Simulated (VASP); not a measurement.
```
Tc
1.0
    1.39043    -2.37023     0.00000
    1.39043     2.37023     0.00000
    0.00000     0.00000     4.51287
Tc
2
Direct
  0.33333   0.66667   0.25000
  0.69333   0.35999   0.75000
```

The base run (VASP): PBE GGA, plane waves, VASP's PBE PAW potentials (set 64). Numerical set-up: 400 eV cut-off, 14×14×7 Γ-centred mesh, first-order Methfessel-Paxton smearing of 0.10 eV, potentials Tc_pv.

The base run took about 50 core-seconds. Costs are core time on shared hosts, one run each; read them as rough ratios.

Pressures at a finite cut-off, here 400 eV, hold a Pulay part, which wasn't tested here.

| setting | cost over the base run | electronic steps | pressure (GPa) |
|---|---|---|---|
| base run | reference | 11 | -9.81 |
| GGA = RE | within a factor of 2 | 11 | -7.14 |
| GGA = PS | within a factor of 2 | 11 | -18.61 |
| IVDW = 12 | within a factor of 2 | 11 | -16.68 |
| GGA = AM | within a factor of 2 | 11 | -20.16 |
| GGA removed, LMIXTAU = .TRUE., METAGGA = TPSS | [?] | [?] | [?] |

Task: Complete the blanks.

Result: 
- GGA removed, LMIXTAU = .TRUE., METAGGA = TPSS, cost over the base run: about 7 times
- GGA removed, LMIXTAU = .TRUE., METAGGA = TPSS, electronic steps: 17
- GGA removed, LMIXTAU = .TRUE., METAGGA = TPSS, pressure (GPa): -13.09

Left out are runs that failed, have no time on record or changed the cell.

The compound is Tc in the hcp structure. The cell was not relaxed at this level, it is distorted from the ideal structure.
